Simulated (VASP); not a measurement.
VASP runs on AgPd (space group R-3m) share one base input (LDA (Ceperley-Alder, Perdew-Zunger), plane waves, VASP's LDA PAW potentials (set 64)) and change the settings named in each case.

INCAR:
```
# general
SYSTEM  = AgPd
PREC    = Accurate
ENCUT   = 300
LREAL   = F
LASPH   = T

# electronic loop
EDIFF   = 1E-6
NELM    = 100
ALGO    = Normal
LMAXMIX = 4

# smearing
ISMEAR  = -1
SIGMA   = 0.05

# ions
ISIF    = 2

# output
LWAVE   = F
LCHARG  = F
```

**KPOINTS**
```
Automatic mesh
0
Gamma
11 11 11
0 0 0
```

File POSCAR:
```
AgPd
1
    1.4119450000     0.8151870000     4.6343570000
   -1.4119450000     0.8151870000     4.6343570000
    0.0000000000    -1.6303740000     4.6343570000
Ag Pd
1 1
Direct
  0.0000000000   0.0000000000   0.0000000000
  0.5000000000   0.5000000000   0.5000000000
```

POTCAR, in this order: Ag Pd (LDA.64 set). Program: vasp_std.

| change | E (eV/atom) | P (GPa) | −TS (eV) |
|---|---|---|---|
| base run | -5.1776 | -10.08 | -0.0071 |
| GGA = PS, POTCAR Ag Pd (PBE.64 set) | -4.6952 | -5.31 | -0.0071 |
| GGA_COMPAT = .FALSE., LNONCOLLINEAR = .TRUE., LSORBIT = .TRUE., MAGMOM = 0.0 0.0 0.0 0.0 0.0 0.0, program vasp_ncl | [?] | [?] | [?] |
| KPOINTS 6×6×6 Γ-centred mesh | -5.1969 | -10.38 | -0.0063 |

**Question.** Complete the blanks.

**Answer.** 
- GGA_COMPAT = .FALSE., LNONCOLLINEAR = .TRUE., LSORBIT = .TRUE., MAGMOM = 0.0 0.0 0.0 0.0 0.0 0.0, program vasp_ncl, E (eV/atom): -5.2125
- GGA_COMPAT = .FALSE., LNONCOLLINEAR = .TRUE., LSORBIT = .TRUE., MAGMOM = 0.0 0.0 0.0 0.0 0.0 0.0, program vasp_ncl, P (GPa): -10.12
- GGA_COMPAT = .FALSE., LNONCOLLINEAR = .TRUE., LSORBIT = .TRUE., MAGMOM = 0.0 0.0 0.0 0.0 0.0 0.0, program vasp_ncl, −TS (eV): -0.0073

Energies of different potentials or functionals have different zeros.

The structure comes from a computed database's AgPd entry (R-3m); how it stands against other phases isn't given here. The cell was not relaxed at this level. The electron count is odd and the run is not spin-polarised, which forces a metal.
